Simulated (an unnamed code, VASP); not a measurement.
# ZrSeS in two plane-wave programs, part 2 of 2

One calculation is typed for both programs; each brings its own data sets. How far apart do they land? The cell is taken from a series of runs on this material, whose earlier steps may have relaxed, scaled, displaced or heated it; both programs get it as it stands.

VASP 6.6.1 and the unnamed code.

So far: The structure; VASP: zone-centre phonons, PBEsol, pair 1.

### 3. The unnamed code: zone-centre phonons, PBEsol, pair 1

Level of this step: the unnamed code beside VASP: Kohn-Sham DFT, plane waves, PBEsol (unnamed code).

The unnamed code runs on its PAW soft_1 files.

The same cell, functional and mesh now go to the unnamed code, which takes its cutoff from its data sets.

Input file input.yaml:

```yaml
crystal:
  lattice:
    - [3.6484808095, 0.0, 0.0]
    - [-1.8242404047, 3.1596770662, 0.0]
    - [0.0, 0.0, 30.0]
  atoms:
    - { symbol: Zr, position: [0.0, 0.0, 0.3348956891] }
    - { symbol: S, position: [0.3333333333, 0.6666666667, 0.3818490977] }
    - { symbol: Se, position: [0.6666666667, 0.3333333333, 0.2799218799] }
  periodic: [true, true, false]
kpoints:
  mp_grid: { grid: [12, 12, 1] }
hamiltonian:
  xc: pbesol
  pseudopotentials: { kind: paw, paw: { folder: soft_1 }, xc_functional: pbe }
scf:
  occupations: { method: fixed }
output:
  eigenvalues: true
phonons:
  method: dfpt
```

On the command line:

```sh
> dft run input.yaml --threads 4 --pin off --max-ram 16384MiB --backend cpu --events-out ev --progress --plain --runs-dir out
```

Numbers of over 12 decimals in the logs are rounded to 6 here.

What it wrote:

```text
Engine: dft, aarch64-unknown-linux-gnu
Pseudopotentials: kind: paw
Pseudopotential: Zr, paw, valence charge 12, recommended cutoff 420 eV (normal), soft_1/Zr.paw
Pseudopotential: S, paw, valence charge 6, recommended cutoff 420 eV (normal), soft_1/S.paw
Pseudopotential: Se, paw, valence charge 16, recommended cutoff 420 eV (normal), soft_1/Se.paw
Functional definition: PBEsol
  exchange = pbesol_x
  correlation = pbesol_c
Crystal: 3 atoms, lattice volume = 345.841 Å³
Basis set: ecut = 420 eV, 6653 PW (Γ), exchange–correlation on 50×50×432 points (8 copies of the dense FFT grid, shifted against one another)
Bands: 21, of which v1, the nominal top of the filled ones, is band 17 counted from 1 (16 counted from 0)
Symmetry: 6 space group operations
k-points: 43 of 144 (irreducible under 2 space group operations, time reversal used)
Non-local potential: Zr, projectors of the file, l = 0: 3, l = 1: 2, l = 2: 2, l = 3: 1
Non-local potential: S, projectors of the file, l = 0: 2, l = 1: 2, l = 2: 1
Non-local potential: Se, projectors of the file, l = 0: 2, l = 1: 2, l = 2: 3, l = 3: 1
PAW form: soft (Blöchl's): semilocal exchange-correlation on the pseudo side does not see the compensation charge
PAW frozen core: Zr, regenerated for the run's functional, and the local potential with it (the file was generated under x = pbe(κ = 0.804, μ = 0.219515), c = pbe(β = 0.066725))
PAW frozen core: S, regenerated for the run's functional, and the local potential with it (the file was generated under x = pbe(κ = 0.804, μ = 0.219515), c = pbe(β = 0.066725))
PAW frozen core: Se, regenerated for the run's functional, and the local potential with it (the file was generated under x = pbe(κ = 0.804, μ = 0.219515), c = pbe(β = 0.066725))
PAW one-centre angular grid: Zr, 590 points (default); XC on 64 Gauss nodes
PAW one-centre angular grid: S, 110 points (default); XC on 64 Gauss nodes
PAW one-centre angular grid: Se, 590 points (default); XC on 64 Gauss nodes
Initial density: superposition of atomic densities (neutral atoms: chi_scale 0, normalization atom)
Initial wavefunctions: pseudopotential atomic-orbital guess
Functional: x = pbesol(κ = 0.804, μ = 0.123457), c = pbesol(β = 0.046)
SCF iter   1: F=—  HF=-10442.733186 eV  |F-HF|=—  |Δ(HF+E_count)|=         —  Δρ=1.92e-2  dr2=1.97e0  ethr=3.10e-3  ⟨swp⟩=7.5  Hψ=5332  notcnv=0  defer=79
preconditioner: auto → none  [insulator: Δε(μ)=1.030 eV  Ē_g=8.277 eV  n_scr=16 (ndim 8)  ℏωp=8.0 eV  f_vac=0.764  ε∞_Penn≈1.9]
SCF iter   2: F=—  HF=-10442.147600 eV  |F-HF|=—  |Δ(HF+E_count)|=   5.86e-1  Δρ=8.45e-3  dr2=3.08e-1  ethr=3.10e-3  ⟨swp⟩=4.8  Hψ=2682  notcnv=0  defer=79
SCF iter   3: F=—  HF=-10442.166538 eV  |F-HF|=—  |Δ(HF+E_count)|=   1.89e-2  Δρ=5.44e-3  dr2=5.45e-1  ethr=9.05e-4  ⟨swp⟩=4.2  Hψ=1859  notcnv=0  defer=86
SCF iter   4: F=—  HF=-10442.110418 eV  |F-HF|=—  |Δ(HF+E_count)|=   5.61e-2  Δρ=3.33e-3  dr2=1.21e-1  ethr=9.05e-4  ⟨swp⟩=4.0  Hψ=1620  notcnv=0  defer=86
SCF iter   5: F=—  HF=-10442.097765 eV  |F-HF|=—  |Δ(HF+E_count)|=   1.27e-2  Δρ=1.81e-3  dr2=1.84e-2  ethr=3.55e-4  ⟨swp⟩=3.2  Hψ=1511  notcnv=0  defer=86
SCF iter   6: F=—  HF=-10442.096340 eV  |F-HF|=—  |Δ(HF+E_count)|=   1.42e-3  Δρ=1.11e-3  dr2=5.89e-3  ethr=5.40e-5  ⟨swp⟩=2.3  Hψ=1327  notcnv=0  defer=86
SCF iter   7: F=—  HF=-10442.095792 eV  |F-HF|=—  |Δ(HF+E_count)|=   5.48e-4  Δρ=3.93e-4  dr2=7.86e-4  ethr=1.73e-5  ⟨swp⟩=2.3  Hψ=1284  notcnv=0  defer=86
SCF iter   8: F=—  HF=-10442.095728 eV  |F-HF|=—  |Δ(HF+E_count)|=   6.36e-5  Δρ=7.39e-5  dr2=2.90e-5  ethr=2.31e-6  ⟨swp⟩=2.7  Hψ=1465  notcnv=0  defer=86
SCF iter   9: F=—  HF=-10442.095734 eV  |F-HF|=—  |Δ(HF+E_count)|=   5.80e-6  Δρ=1.40e-5  dr2=4.88e-7  ethr=8.53e-8  ⟨swp⟩=3.0  Hψ=1731  notcnv=0  defer=85
SCF iter  10: F=—  HF=-10442.095809 eV  |F-HF|=—  |Δ(HF+E_count)|=   7.51e-5  Δρ=2.28e-6  dr2=2.83e-8  ethr=1.43e-9  ⟨swp⟩=3.5  Hψ=1915  notcnv=0  defer=82
SCF iter  11: F=—  HF=-10442.095809 eV  |F-HF|=—  |Δ(HF+E_count)|=   3.68e-9  Δρ=5.86e-7  dr2=1.77e-9  ethr=8.34e-11  ⟨swp⟩=3.5  Hψ=1856  notcnv=0  defer=82
SCF iter  12: F=—  HF=-10442.095809 eV  |F-HF|=—  |Δ(HF+E_count)|=  2.91e-10  Δρ=1.28e-7  dr2=2.35e-10  ethr=5.21e-12  ⟨swp⟩=3.6  Hψ=1880  notcnv=0  defer=82
SCF iter  13: F=—  HF=-10442.095809 eV  |F-HF|=—  |Δ(HF+E_count)|=  4.37e-11  Δρ=1.02e-7  dr2=3.15e-10  ethr=1.00e-12  ⟨swp⟩=20.3  Hψ=8652  notcnv=0
SCF iter  14: F=-10442.095809 eV  HF=-10442.095809 eV  |F-HF|=3.64e-12  |Δ(HF+E_count)|=  3.27e-11  Δρ=3.04e-8  dr2=1.28e-11  ethr=1.00e-12  ⟨swp⟩=7.7  Hψ=5166  notcnv=0
SCF 1 converged in 14 iterations: F = -10442.095809 eV  dr2 = 1.28e-11
  greatest PAW one-centre occupation: 1.000 electrons in one spin orbital (limit 2), on the Se atom at site 2 (counted from 0), in its partial waves of l = 2
DFPT response loops at Γ: preconditioner auto → none (the input reference at scf.mixing.eps_inf says where Resta's filter doesn't serve); β = 0.50; Broyden in place of MSR1
SCF converged after 14 iterations
Free energy (F): -10442.095809 eV
Harris-Foulkes:  -10442.095809 eV  (|F-HF|=3.64e-12)
Internal energy: -10442.095809 eV  (E = F + TS)
E sigma→0 (E₀):  -10442.095809 eV
Fermi energy:    -5.692546 eV
--- Per-component energies (eV) ---
  E_band       = -1002.954787
  E_kinetic    = 533.142136
  E_local      = -58363.940942  (includes V_loc(G=0)·N_el)
  E_nonlocal   = -243.609556
  E_hartree    = 28860.711514
  E_xc         = -327.001511
  E_vxc        = -356.166243  (∫ρ·V_xc dr)
  E_paw        = -5587.980778  (= ΣΔE_a)
  E_vpaw       = -293.802896  (= ΣTr[D̂ρ^β])
  E_aug_tail   = -0.000401  (compensation charges beyond the density's cutoff)
  E_ewald      = 24685.347607
  E_core_change = 1.236122  (= ΣΔE_core)
  E_smearing   = -0.000000  (= −TS)
  E_closure    = -0.000000  (closes the sum)
  Σ components = -10442.095809   (vs F -10442.095809, Δ=0.00e0)
--- Band table (eV; the first three rows and the last of 43) ---
  k-point 0: bands = [... 13 lower, -8.6266, -7.0878, -5.6925, -5.6925, -4.5224, -4.5224, -3.8305, -0.9404]
  k-point 1: bands = [... 13 lower, -8.5897, -6.9103, -6.2751, -5.9587, -4.4464, -4.2185, -3.6756, -1.3791]
  k-point 2: bands = [... 13 lower, -8.5051, -7.3993, -6.5942, -6.3715, -4.5775, -3.7098, -3.3662, -1.7845]
  k-point 42: bands = [... 13 lower, -8.6951, -8.2344, -8.0652, -7.2775, -3.9948, -3.4923, -2.5555, -1.5044]
--- Phonons (Γ-DFPT): 6 representative perturbations + reference, on 43 of 144 k-points (Σ response iterations 26) ---
  k mesh reduced under 2 symmetry operations, with k and −k counted as one. Each operation leaves every solved perturbation unchanged. A smaller set is not used because it would not reduce the number of displacements times k-points to solve
  ASR residual: 5.206e-5 → 0.000e0 eV/Å²; symmetrization residual: 5.746e-6 eV/Å²
  ASR residual per site (eV/Å²): 2.83e-5 6.20e-6 5.21e-5
  Γ frequencies (cm⁻¹): 0.00 0.00 0.00 115.59 115.59 224.28 224.28 231.14 326.50
  non-analytic LO–TO correction: not included (Born effective charges unavailable; polar crystals: no LO–TO splitting at Γ)
```

It took 76 s on 4 threads of Arm Neoverse V1, shared host; peak memory 1.5 GiB.

Reading the cycles: dr2 is the Hartree energy of the density residual (eV), the measure of convergence; HF is the Harris–Foulkes estimate of the energy, which meets the free energy F at convergence.

### 4. Differences

Known differences besides the potentials themselves: fixed occupations in the unnamed code, narrow Gaussian smearing in VASP; the unnamed code cuts the interaction across the vacuum, VASP repeats the sheet without a dipole correction; the data sets hold 34 valence electrons in the unnamed code (on its PAW soft_1 files) and 24 in VASP; the cutoff is 420 eV in the unnamed code and 500 eV in VASP; the unnamed code makes its cores anew for this functional, VASP keeps those of its PBE data sets. Total energies have different zeros and are not compared.

Compared:

```tsv
quantity	unnamed code	VASP	difference
optical mode 1 to 2 (cm⁻¹)	115.6	118.0	-2.05 %
optical mode 3 to 4 (cm⁻¹)	224.3	225.1	-0.37 %
optical mode 5 (cm⁻¹)	231.1	231.7	-0.22 %
optical mode 6 (cm⁻¹)	326.5	326.5	+0.01 %
```

Modes are paired by rising frequency, not by their patterns, so a pair may set unlike modes beside each other; they are those without the splitting of longitudinal modes. Where the cell holds vacuum, a pressure given here is an average over it and none of the material.

### 5. VASP: zone-centre phonons, PBEsol, pair 2

Second derivatives magnify differences that forces hide, and they need a tight electronic threshold.

Input file INCAR:

```
SYSTEM = ZrSeS
PREC = Accurate
ENCUT = 500
EDIFF = 1E-08
NELM = 120
ISMEAR = 0
SIGMA = 0.01
LREAL = .FALSE.
ALGO = Normal
GGA = PS
NBANDS = 18
LASPH = .TRUE.
LORBIT = 11
LWAVE = .FALSE.
LCHARG = .FALSE.
ISIF = 2
IBRION = 8
GGA_COMPAT = .FALSE.
EFERMI = MIDGAP
NELMDL = -8
KPAR = 2
```

Input file POSCAR:

```
ZrSeS
1.0
    3.6116274680      0.0000000000      0.0000000000
   -1.8058137340      3.1915929962      0.0000000000
    0.0000000000      0.0000000000     30.0000000000
Zr S Se
1 1 1
Direct
    0.0004093134      0.0008186267      0.3348999310
    0.3314772926      0.6629545851      0.3818485401
    0.6681133942      0.3362267882      0.2799181956
```

Input file KPOINTS:

```
Automatic mesh
0
Gamma
12 12 1
0 0 0
```

The projector-augmented-wave data sets are Zr_sv, S and Se (PBE family, release 64).

On the command line:

```sh
> mpirun -np 2 vasp_std
```

What it wrote:

```text
[banner, memory and clock lines left out]
running    2 mpi-ranks, on    1 nodes
[...]
[... a notice as in an earlier step ...]

 LDA part: xc-table for (Slater+PW92), standard interpolation
 POSCAR, INCAR and KPOINTS ok, starting setup
[...]
entering main loop
       N       E                     dE             d eps       ncg     rms          rms(c)
DAV:   1     0.160929159079E+03    0.16093E+03   -0.98562E+03  2044   0.933E+02
DAV:   2    -0.280268954717E+01   -0.16373E+03   -0.16079E+03  2162   0.212E+02
DAV:   3    -0.226774971932E+02   -0.19875E+02   -0.19816E+02  2794   0.664E+01
DAV:   4    -0.233307305105E+02   -0.65323E+00   -0.65212E+00  2254   0.108E+01
[...]
DAV:  28    -0.216297067026E+02   -0.14887E-06    0.31220E-10  1486   0.815E-05    0.221E-05
DAV:  29    -0.216297067378E+02   -0.35195E-07    0.77144E-10  1402   0.402E-05    0.888E-06
DAV:  30    -0.216297067463E+02   -0.84583E-08    0.89626E-10  1266   0.224E-05
   1 F= -.21629707E+02 E0= -.21629707E+02  d E =-.627950-133
[...]
RMM:  15    -0.790582978528E-01   -0.31176E-07    0.73769E-08  4014   0.460E-05    0.478E-06
RMM:  16    -0.790583071518E-01   -0.92990E-08   -0.13149E-07  4098   0.274E-05    0.207E-06
RMM:  17    -0.790583035116E-01    0.36402E-08    0.19245E-08  4023   0.174E-05    0.196E-06
 first order change of Fermi-energy  -0.30762E-01
 force on displaced ion       3 direction 2 :   0.000  -3.355   0.247
 Linear response progress:
  Degree of freedom:   9/  9
       N       E                     dE             d eps       ncg     rms          rms(c)
RMM:   1    -0.127354506461E+00   -0.12735E+00   -0.17897E-02  3965   0.127E+00
RMM:   2    -0.119479186546E+00    0.78753E-02   -0.70574E-03  3071   0.383E-01    0.174E-01
RMM:   3    -0.119558954694E+00   -0.79768E-04   -0.77807E-04  3222   0.133E-01    0.117E-01
RMM:   4    -0.119708944367E+00   -0.14999E-03   -0.36919E-04  3403   0.749E-02    0.274E-02
[...]
RMM:  18    -0.119713397147E+00   -0.35698E-07   -0.31914E-08  3478   0.367E-05    0.995E-06
RMM:  19    -0.119713416859E+00   -0.19711E-07   -0.11066E-08  3810   0.215E-05    0.507E-06
RMM:  20    -0.119713419336E+00   -0.24775E-08   -0.39891E-08  3759   0.135E-05    0.315E-06
 first order change of Fermi-energy  -0.60916E+00
 force on displaced ion       3 direction 3 :  -0.000   0.230  -9.664
 Linear response finished
```

Parts of OUTCAR (step 5):

```text
  Total        1.1448809      0.2596079      0.0512656      0.0000000     -0.0018990      0.0000000
  in kB        5.3044358      1.2028095      0.2375225      0.0000000     -0.0087986      0.0000000
  external PRESSURE =       2.2482559 kB  Pullay stress =       0.0000000 kB

 POSITION                                       TOTAL-FORCE (eV/Angst)
 -----------------------------------------------------------------------------------
      0.00000      0.00261     10.04700         0.000000     -0.000422      0.008232
      0.00000      2.11588     11.45546         0.000000     -0.000461      0.018538
      1.80581      1.07310      8.39755        -0.000000      0.000883     -0.026771
 -----------------------------------------------------------------------------------
    total drift:                               -0.000001      0.000084      0.000090

[... 2 further parts left out ...]
```

### 6. The unnamed code: zone-centre phonons, PBEsol, pair 2

The same cell, functional and mesh now go to the unnamed code, which takes its cutoff from its data sets.

The cell is taken from a series of runs on this material, whose earlier steps may have relaxed, scaled, displaced or heated it; both programs get it as it stands.

input.yaml, the sections that differ from step 3:

```yaml
crystal:
  lattice:
    - [3.611627468, 0.0, 0.0]
    - [-1.805813734, 3.1915929962, 0.0]
    - [0.0, 0.0, 30.0]
  atoms:
    - { symbol: Zr, position: [0.0004093134, 0.0008186267, 0.334899931] }
    - { symbol: S, position: [0.3314772925, 0.6629545851, 0.3818485401] }
    - { symbol: Se, position: [0.6681133941, 0.3362267882, 0.2799181956] }
  periodic: [true, true, false]
# kpoints, hamiltonian, scf, output, phonons: as in step 3
```

On the command line:

```sh
> dft run input.yaml --threads 4 --pin off --max-ram 16384MiB --backend cpu --events-out ev --progress --plain --runs-dir out
```

What it wrote:

```text
zone centre: on kpoints.mp_grid the ground state, and the responses unless they are solved on pairs of k-points, stand on 43 of the mesh's 144 k-points, reduced under 2 symmetry operations, with k and −k counted as one. Each operation leaves every solved displacement unchanged or reverses it
[...]
Crystal: 3 atoms, lattice volume = 345.805 Å³
[...]
k-point 2: bands = [... 13 lower, -8.4344, -7.4464, -6.6195, -6.2804, -4.6332, -3.6546, -3.3438, -1.8112]
  k-point 42: bands = [... 13 lower, -8.7057, -8.2045, -8.0780, -7.2849, -4.0168, -3.5249, -2.4192, -1.5427]
[...]
ASR residual: 5.278e-5 → 0.000e0 eV/Å²; symmetrization residual: 4.890e-6 eV/Å²
  ASR residual per site (eV/Å²): 3.42e-5 2.04e-5 5.28e-5
  Γ frequencies (cm⁻¹): 0.00 0.00 0.00 114.16 115.53 223.76 224.37 231.21 326.54
[...]
[key lines of the parts left out:]
SCF converged after 13 iterations
Free energy (F): -10442.091308 eV
Fermi energy:    -5.629720 eV
```

Wall time 1.8 min (4 threads of Arm Neoverse V1, shared host); peak memory 1.5 GiB.

### 7. Differences

What differs besides the data sets and the points named for the pairs above, as far as they apply: the data sets hold 34 valence electrons in the unnamed code (on its PAW soft_1 files) and 24 in VASP. Total energies have different zeros and are not compared.

The two programs side by side:

```tsv
quantity	unnamed code	VASP	difference
optical mode 1 (cm⁻¹)	114.2	114.4	-0.21 %
optical mode 2 (cm⁻¹)	115.5	117.1	-1.34 %
optical mode 3 (cm⁻¹)	223.8	224.4	-0.28 %
optical mode 4 (cm⁻¹)	224.4	225.0	-0.29 %
optical mode 5 (cm⁻¹)	231.2	231.7	-0.21 %
optical mode 6 (cm⁻¹)	326.5	326.5	+0.03 %
```

Modes are paired by rising frequency, not by their patterns, so a pair may set unlike modes beside each other; they are those without the splitting of longitudinal modes. Where the cell holds vacuum, a pressure given here is an average over it and none of the material.

### 8. Results

```
r.m.s. difference of the optical zone-centre modes, each program's sorted by frequency (zone-centre phonons, PBEsol, pair 1) : 1.5 cm⁻¹
difference in optical mode 1 to 2 (zone-centre phonons, PBEsol, pair 1)                                                      : -2.1 %
r.m.s. difference of the optical zone-centre modes, each program's sorted by frequency (zone-centre phonons, PBEsol, pair 2) : 0.77 cm⁻¹
difference in optical mode 2 (zone-centre phonons, PBEsol, pair 2)                                                           : -1.3 %
```

The r.m.s. difference of the optical zone-centre modes, each program's sorted by frequency is 1.5 cm⁻¹ (zone-centre phonons, PBEsol, pair 1). The data sets hold unlike numbers of valence electrons (34 in the unnamed code and 24 in VASP), so part of the differences may come from the potentials. Among the rows given in per cent, the largest difference of the zone-centre phonons, PBEsol, pair 1 pair is in optical mode 1 to 2, -2.1 %. Among the rows given in per cent, the largest difference of the zone-centre phonons, PBEsol, pair 2 pair is in optical mode 2, -1.3 %. How closely two codes agree says nothing of how well the functional describes the real material.

[Lines on the potential files, build, host, timing and source positions are cut from VASP's logs without a mark.]

[Logs are printed without paths, hosts, clocks, repeated set-up lines and the standing remarks that a program may print on its own settings, such as how far it seeks lower states.]

[Hosts, paths, dates, database ids (printed as entryN), source tags and the programs' standing remarks are cut or masked in the printed files.]

[VASP runs that did not converge can be left out without a line of their own.]
